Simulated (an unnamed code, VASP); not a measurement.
# CoSi2 (CoSi2 (111) cell on the net) in two plane-wave programs, part 2 of 3

One calculation is typed for both programs; each brings its own data sets. How far apart do they land? The cell is generated by rule, not measured, and may not be a known phase. The structure shown is the start of the unnamed-code relaxation below; VASP solves that cell, so the two are compared at the walk's first step.

VASP 6.6.1 and the unnamed code.

So far: Set-up; the unnamed code: relaxation, PBE; VASP: single point, PBE, start cell, pair 1.

## Step 4: Side by side

Known differences besides the potentials themselves: the data sets hold 75 valence electrons in the unnamed code (on its default PAW (the set named soft_2) files) and 51 in VASP; the cutoff is 420 eV in the unnamed code and 520 eV in VASP. Total energies have different zeros and are not compared.

Forces (eV/Å; atoms numbered as in POSCAR):

| atom | unnamed code x, y, z | VASP x, y, z |
| --- | --- | --- |
| Si1 | 0.000, 0.000, 0.444 | 0.000, 0.000, 0.445 |
| Si2 | 0.000, 0.000, -0.444 | 0.000, 0.000, -0.445 |
| Si3 | 0.000, 0.000, 0.444 | 0.000, 0.000, 0.445 |
| Si4 | 0.000, 0.000, -0.444 | 0.000, 0.000, -0.445 |
| Si5 | 0.000, 0.000, 0.444 | 0.000, 0.000, 0.445 |
| Si6 | 0.000, 0.000, -0.444 | 0.000, 0.000, -0.445 |
| Co7 | 0.000, 0.000, 0.000 | 0.000, 0.000, 0.000 |
| Co8 | 0.000, 0.000, 0.000 | 0.000, 0.000, 0.000 |
| Co9 | 0.000, 0.000, 0.000 | 0.000, 0.000, 0.000 |

The forces differ by 0.5 meV/Å r.m.s., which is 0.2 % of the r.m.s. force of 0.210 eV/Å (both taken over all components).

## Step 5: unnamed code: relaxation, PBE

The two programs are compared at the cell with which this relaxation starts, whose forces are those of its first step. This pair takes another composition, Co5Si22, with 27 atoms.

The structure compared here is the start of the unnamed-code relaxation; VASP solves that cell, so the two are compared at the walk's first step.

Input file input.yaml:

```yaml
crystal:
  lattice:
    - [3.8402969286, 0.0, 0.0]
    - [-1.9201484643, 3.3257946983, 0.0]
    - [0.0, 0.0, 34.8928299095]
  atoms:
    - { symbol: Si, position: [0.666666667, 0.333333333, 0.0] }
    - { symbol: Co, position: [0.0, 0.0, 0.0211746879] }
    - { symbol: Si, position: [0.333333333, 0.666666667, 0.0423493757] }
    - { symbol: Si, position: [0.0, 0.0, 0.0876490707] }
    - { symbol: Co, position: [0.333333333, 0.666666667, 0.1088237585] }
    - { symbol: Si, position: [0.666666667, 0.333333333, 0.1299984464] }
    - { symbol: Si, position: [0.333333333, 0.666666667, 0.1752981413] }
    - { symbol: Co, position: [0.666666667, 0.333333333, 0.1964728292] }
    - { symbol: Si, position: [0.0, 0.0, 0.2176475171] }
    - { symbol: Si, position: [0.666666667, 0.333333333, 0.262947212] }
    - { symbol: Co, position: [0.0, 0.0, 0.2841218999] }
    - { symbol: Si, position: [0.333333333, 0.666666667, 0.3052965877] }
    - { symbol: Si, position: [0.0, 0.0, 0.3505962827] }
    - { symbol: Co, position: [0.333333333, 0.666666667, 0.3717709705] }
    - { symbol: Si, position: [0.666666667, 0.333333333, 0.3929456584] }
    - { symbol: Si, position: [0.666666667, 0.333333333, 0.4605813304] }
    - { symbol: Si, position: [0.0, 0.0, 0.4830471874] }
    - { symbol: Si, position: [0.0, 0.0, 0.5504447585] }
    - { symbol: Si, position: [0.333333333, 0.666666667, 0.5729106155] }
    - { symbol: Si, position: [0.333333333, 0.666666667, 0.6403081866] }
    - { symbol: Si, position: [0.666666667, 0.333333333, 0.6627740437] }
    - { symbol: Si, position: [0.666666667, 0.333333333, 0.7301716147] }
    - { symbol: Si, position: [0.0, 0.0, 0.7526374718] }
    - { symbol: Si, position: [0.0, 0.0, 0.8200350428] }
    - { symbol: Si, position: [0.333333333, 0.666666667, 0.8425008999] }
    - { symbol: Si, position: [0.333333333, 0.666666667, 0.9098984709] }
    - { symbol: Si, position: [0.666666667, 0.333333333, 0.932364328] }
hamiltonian:
  xc: pbe
kpoints:
  mp_grid: { grid: [10, 10, 1] }
scf:
  occupations: { method: fermi_dirac, width: 0.05 }
  convergence: { dr2_threshold: 1.0e-09 }
output:
  eigenvalues: true
  write_potential: true
  write_density: true
  volumetric_format: npy
relax:
  cell: { fix: [a, b, alpha, beta, gamma] }
  f_tol: 0.02
  max_steps: 60
checkpoint:
  write: a7.run
  compress: false
  write_wavefunctions: false
```

Launch:

```
$ dft run input.yaml --threads 4 --pin off --max-ram 8192MiB --backend cpu --events-out ev --progress --plain --runs-dir out
```

Numbers of over 12 decimals in the logs are rounded to 6 here.

Output:

```text
[...]
Crystal: 27 atoms, lattice volume = 445.653 Å³
Basis set: ecut = 420 eV, 8685 PW (Γ), exchange–correlation on 54×54×480 points (8 copies of the dense FFT grid, shifted against one another)
Bands: 114, of which v1, the nominal top of the filled ones, is band 87 counted from 1 (86 counted from 0)
Symmetry: 12 space group operations
[...]
k-points: 14 of 100
[...]
- { symbol: Si, position: [3.243038519165502e-19, 0, 0.218130] }
    - { symbol: Si, position: [0.666667, 0.333333, 0.262980] }
    - { symbol: Co, position: [9.333013331105276e-19, 0, 0.285510] }
    - { symbol: Si, position: [0.333333, 0.666667, 0.304925] }
[...]
- { symbol: Co, position: [0.333333, 0.666667, 0.370411] }
[...]
- { symbol: Si, position: [1.2809078967433846e-18, 0, 0.821940] }
    - { symbol: Si, position: [0.333333, 0.666667, 0.844990] }
    - { symbol: Si, position: [0.333333, 0.666667, 0.913245] }
    - { symbol: Si, position: [0.666667, 0.333333, 0.936123] }
[key lines of the parts left out:]
P = ⅓ Tr σ = 0.5836 GPa (5.836 kbar)
```

The job ended after 97 s (4 threads of Arm Neoverse V2, shared host; peak memory 1.7 GiB).

## Step 6: VASP: single point, PBE, start cell, pair 2

The same cell, functional, mesh and smearing now go to VASP, with its own data sets.

Input file INCAR:

```
SYSTEM = Co5Si22
PREC = Accurate
ENCUT = 520
EDIFF = 1E-06
NELM = 120
ISMEAR = -1
SIGMA = 0.05
LREAL = .FALSE.
ALGO = Normal
GGA = PE
NBANDS = 88
LASPH = .TRUE.
LORBIT = 11
LWAVE = .FALSE.
LCHARG = .FALSE.
ISIF = 2
GGA_COMPAT = .FALSE.
KPAR = 4
```

Input file POSCAR:

```
Co5Si22
1.0
    3.8402970000      0.0000000000      0.0000000000
   -1.9201480000      3.3257950000      0.0000000000
    0.0000000000      0.0000000000     34.8928300000
Si Co
22 5
Direct
    0.6666662926      0.3333331463      0.0000000000
    0.3333329593      0.6666664796      0.0423493881
    0.9999996259      0.9999998130      0.0876490672
    0.6666662926      0.3333331463      0.1299984553
    0.3333329593      0.6666664796      0.1752981343
    0.9999996259      0.9999998130      0.2176475224
    0.6666662926      0.3333331463      0.2629472015
    0.3333329593      0.6666664796      0.3052965896
    0.9999996259      0.9999998130      0.3505962686
    0.6666662926      0.3333331463      0.3929456567
    0.6666662926      0.3333331463      0.4605813286
    0.9999996259      0.9999998130      0.4830471762
    0.9999996259      0.9999998130      0.5504447475
    0.3333329593      0.6666664796      0.5729106238
    0.3333329593      0.6666664796      0.6403081951
    0.6666662926      0.3333331463      0.6627740427
    0.6666662926      0.3333331463      0.7301716141
    0.9999996259      0.9999998130      0.7526374616
    0.9999996259      0.9999998130      0.8200350330
    0.3333329593      0.6666664796      0.8425009092
    0.3333329593      0.6666664796      0.9098984806
    0.6666662926      0.3333331463      0.9323643282
    0.9999996259      0.9999998130      0.0211746941
    0.3333329593      0.6666664796      0.1088237612
    0.6666662926      0.3333331463      0.1964728284
    0.9999996259      0.9999998130      0.2841218955
    0.3333329593      0.6666664796      0.3717709627
```

Input file KPOINTS:

```
Automatic mesh
0
Gamma
10 10 1
0 0 0
```

PAW data sets: Si and Co (PBE family, release 64).

Launch:

```
$ mpirun -np 4 vasp_std
```

Output:

```text
[banner, memory and clock lines left out]
running    4 mpi-ranks, on    1 nodes
[...]
|                                                                             |
|               ----> ADVICE to this user running VASP <----                  |
|                                                                             |
|     You have a (more or less) 'large supercell' and for larger cells it     |
|     might be more efficient to use real-space projection operators.         |
|     Therefore, try LREAL= Auto in the INCAR file.                           |
|     Mind: For very accurate calculation, you might also keep the            |
|     reciprocal projection scheme (i.e. LREAL=.FALSE.).                      |
|                                                                             |

 LDA part: xc-table for (Slater+PW92), standard interpolation
 POSCAR, INCAR and KPOINTS ok, starting setup
[...]
entering main loop
       N       E                     dE             d eps       ncg     rms          rms(c)
DAV:   1     0.817233003108E+03    0.81723E+03   -0.50489E+04  2464   0.138E+03
DAV:   2    -0.677490504413E+02   -0.88498E+03   -0.84045E+03  2512   0.317E+02
DAV:   3    -0.162933151053E+03   -0.95184E+02   -0.90035E+02  3088   0.115E+02
DAV:   4    -0.167861428381E+03   -0.49283E+01   -0.48580E+01  3240   0.263E+01
[...]
DAV:  28    -0.159938571027E+03   -0.70584E-05   -0.80457E-05  3296   0.328E-02    0.244E-01
DAV:  29    -0.159938573589E+03   -0.25628E-05   -0.17396E-06  2120   0.692E-03    0.248E-01
DAV:  30    -0.159938574559E+03   -0.96988E-06   -0.78590E-07  1664   0.368E-03
   1 F= -.15993857E+03 E0= -.15990952E+03  d E =-.581177E-01
```

Hardware: 4 MPI ranks of Intel Xeon Platinum 8375C at 2.90GHz (Ice Lake), shared host.

OUTCAR, selected parts (step 6):

```text
  Total       -1.8212138     -1.8212141     -1.9524141     -0.0000003      0.0000000     -0.0000000
  in kB       -6.5474928     -6.5474938     -7.0191746     -0.0000010      0.0000000     -0.0000000
  external PRESSURE =      -6.7047204 kB  Pullay stress =       0.0000000 kB

 POSITION                                       TOTAL-FORCE (eV/Angst)
 -----------------------------------------------------------------------------------
      1.92015      1.10860      0.00000        -0.000000     -0.000000      0.793228
     -0.00000      2.21720      1.47769         0.000000     -0.000000     -0.668328
      1.92015      3.32579      3.05832         0.000000      0.000000     -0.102798
      1.92015      1.10860      4.53601         0.000000     -0.000000      0.136843
     -0.00000      2.21720      6.11665        -0.000000     -0.000000     -0.011020
      1.92015      3.32579      7.59434        -0.000000      0.000000      0.011020
      1.92015      1.10860      9.17497        -0.000000      0.000000     -0.136843
     -0.00000      2.21720     10.65266        -0.000000     -0.000000      0.102798
      1.92015      3.32579     12.23330        -0.000000     -0.000000      0.668328
      1.92015      1.10860     13.71099         0.000000     -0.000000     -0.793228
      1.92015      1.10860     16.07099        -0.000000     -0.000000     -0.002747
      1.92015      3.32579     16.85488        -0.000000     -0.000000     -0.111957
      1.92015      3.32579     19.20657         0.000000     -0.000000      0.019701
     -0.00000      2.21720     19.99047         0.000000     -0.000000     -0.016270
[...]
-----------------------------------------------------------------------------------
    total drift:                                0.000730      0.000421      0.001244

  FREE ENERGIE OF THE ION-ELECTRON SYSTEM (eV)
  ---------------------------------------------------
  free  energy   TOTEN  =      -159.9385745592 eV

  energy  without entropy=     -159.8804568630  energy(sigma->0) =     -159.90951571

[... 3 further parts left out ...]
[key lines of the parts left out:]
E-fermi :   7.4974
```

The run ends at a pressure of -0.67 GPa, with forces up to 0.79 eV/Å.

## Step 7: Comparison

What differs besides the data sets and the points named for the pairs above, as far as they apply: the data sets hold 173 valence electrons in the unnamed code (on its default PAW (the set named soft_2) files) and 133 in VASP. Total energies have different zeros and are not compared.

Forces on 9 of the 27 atoms, those with the largest forces and the largest differences (eV/Å; atoms numbered as in POSCAR):

| atom | unnamed code x, y, z | VASP x, y, z |
| --- | --- | --- |
| Si1 | 0.000, 0.000, 0.791 | 0.000, 0.000, 0.793 |
| Si2 | 0.000, 0.000, -0.659 | 0.000, 0.000, -0.668 |
| Si3 | 0.000, 0.000, -0.114 | 0.000, 0.000, -0.103 |
| Si8 | 0.000, 0.000, 0.114 | 0.000, 0.000, 0.103 |
| Si9 | 0.000, 0.000, 0.659 | 0.000, 0.000, 0.668 |
| Si10 | 0.000, 0.000, -0.791 | 0.000, 0.000, -0.793 |
| Co23 | 0.000, 0.000, 0.298 | 0.000, 0.000, 0.291 |
| Co24 | 0.000, 0.000, -0.370 | 0.000, 0.000, -0.363 |
| Co26 | 0.000, 0.000, 0.370 | 0.000, 0.000, 0.363 |

The forces differ by 2.9 meV/Å r.m.s., which is 1.6 % of the r.m.s. force of 0.182 eV/Å (both taken over all components). VASP's last cycles still show a density residual of 2e-02, so its state may not be settled.

## Step 8: unnamed code: relaxation, PBE

The two programs are compared at the cell with which this relaxation starts, whose forces are those of its first step. This pair takes another composition, CoSi5, with 24 atoms.

The structure compared here is the start of the unnamed-code relaxation; VASP solves that cell, so the two are compared at the walk's first step.

Input file input.yaml:

```yaml
crystal:
  lattice:
    - [3.8402969286, 0.0, 0.0]
    - [-1.9201484643, 3.3257946983, 0.0]
    - [0.0, 0.0, 30.3145057951]
  atoms:
    - { symbol: Si, position: [0.666666667, 0.333333333, 0.0] }
    - { symbol: Co, position: [0.0, 0.0, 0.0243726481] }
    - { symbol: Si, position: [0.333333333, 0.666666667, 0.0487452962] }
    - { symbol: Si, position: [0.0, 0.0, 0.1008864909] }
    - { symbol: Co, position: [0.333333333, 0.666666667, 0.125259139] }
    - { symbol: Si, position: [0.666666667, 0.333333333, 0.1496317871] }
    - { symbol: Si, position: [0.333333333, 0.666666667, 0.2017729819] }
    - { symbol: Co, position: [0.666666667, 0.333333333, 0.22614563] }
    - { symbol: Si, position: [0.0, 0.0, 0.2505182781] }
    - { symbol: Si, position: [0.666666667, 0.333333333, 0.3026594728] }
    - { symbol: Co, position: [0.0, 0.0, 0.3270321209] }
    - { symbol: Si, position: [0.333333333, 0.666666667, 0.351404769] }
    - { symbol: Si, position: [0.0, 0.0, 0.4041847817] }
    - { symbol: Si, position: [0.333333333, 0.666666667, 0.430043601] }
    - { symbol: Si, position: [0.333333333, 0.666666667, 0.507620059] }
    - { symbol: Si, position: [0.666666667, 0.333333333, 0.5334788783] }
    - { symbol: Si, position: [0.666666667, 0.333333333, 0.6110553362] }
    - { symbol: Si, position: [0.0, 0.0, 0.6369141555] }
    - { symbol: Si, position: [0.0, 0.0, 0.7144906135] }
    - { symbol: Si, position: [0.333333333, 0.666666667, 0.7403494328] }
    - { symbol: Si, position: [0.333333333, 0.666666667, 0.8179258908] }
    - { symbol: Si, position: [0.666666667, 0.333333333, 0.8437847101] }
    - { symbol: Si, position: [0.666666667, 0.333333333, 0.921361168] }
    - { symbol: Si, position: [0.0, 0.0, 0.9472199873] }
hamiltonian:
  xc: pbe
kpoints:
  mp_grid: { grid: [10, 10, 1] }
scf:
  occupations: { method: fermi_dirac, width: 0.05 }
  convergence: { dr2_threshold: 1.0e-09 }
output:
  eigenvalues: true
  write_potential: true
  write_density: true
  volumetric_format: npy
relax:
  cell: { fix: [a, b, alpha, beta, gamma] }
  f_tol: 0.02
  max_steps: 60
checkpoint:
  write: a8.run
  compress: false
  write_wavefunctions: false
```

Launch:

```
$ dft run input.yaml --threads 4 --pin off --max-ram 8192MiB --backend cpu --events-out ev --progress --plain --runs-dir out
```

Output:

```text
[...]
Crystal: 24 atoms, lattice volume = 387.178 Å³
Basis set: ecut = 420 eV, 7541 PW (Γ), exchange–correlation on 54×54×432 points (8 copies of the dense FFT grid, shifted against one another)
Bands: 98, of which v1, the nominal top of the filled ones, is band 74 counted from 1 (73 counted from 0)
Symmetry: 12 space group operations
[...]
k-points: 14 of 100
[...]
- { symbol: Si, position: [0.666667, 0.333333, 0.298905] }
    - { symbol: Co, position: [6.993980245550203e-19, 0, 0.328229] }
    - { symbol: Si, position: [0.333333, 0.666667, 0.342559] }
[...]
- { symbol: Si, position: [0.333333, 0.666667, 0.815951] }
    - { symbol: Si, position: [0.666667, 0.333333, 0.841595] }
    - { symbol: Si, position: [0.666667, 0.333333, 0.917931] }
    - { symbol: Si, position: [5.299856905060408e-19, 0, 0.948127] }
[key lines of the parts left out:]
SCF converged after 9 iterations
Free energy (F): -33225.541014 eV
Fermi energy:    9.072551 eV
P = ⅓ Tr σ = -0.9942 GPa (-9.942 kbar)
```

It took 1.8 min on 4 threads of Arm Neoverse V2, shared host; peak memory 1.4 GiB.

[end of part 2 of 3]

[Lines on the potential files, build, host, timing and source positions are cut from VASP's logs without a mark.]

[Logs are printed without paths, hosts, clocks, repeated set-up lines and the standing remarks that a program may print on its own settings, such as how far it seeks lower states.]

[Hosts, paths, dates, database ids (printed as entryN), source tags and the programs' standing remarks are cut or masked in the printed files.]

[VASP runs that did not converge can be left out without a line of their own.]
